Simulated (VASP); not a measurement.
Energy against volume of EuO (rock salt). Calculation: vdW-DF2, VASP's PBE PAW potentials (set 64) (plane waves; VASP). Numerical set-up: 520 eV cut-off, 9×9×9 Γ-centred mesh, Gaussian smearing of 0.050 eV, potentials Eu_2 O.

The 4f electrons are frozen in the core of the lanthanide potential, so 4f levels, which can set the real gap, and their magnetism are missing.

| V (Å³/atom) | E (eV/atom) |
|---|---|
| 15.938 | -4.57888 |
| 16.431 | -4.58420 |
| 16.924 | -4.57991 |
| 17.417 | -4.56749 |

Q: Fit these four points and predict the energy of the run at 15.445 Å³/atom.

A: A cubic in V^(−2/3), the third-order Birch-Murnaghan form, passes through the four points with V0 = 16.44 Å³/atom and B0 = 103 GPa, and gives -4.5622 eV/atom there. The run gave -4.5622 eV/atom, +0.0 meV/atom from the fit; all five points give B0 = 103 GPa.

The compound is EuO in the rock salt structure. It was relaxed first.
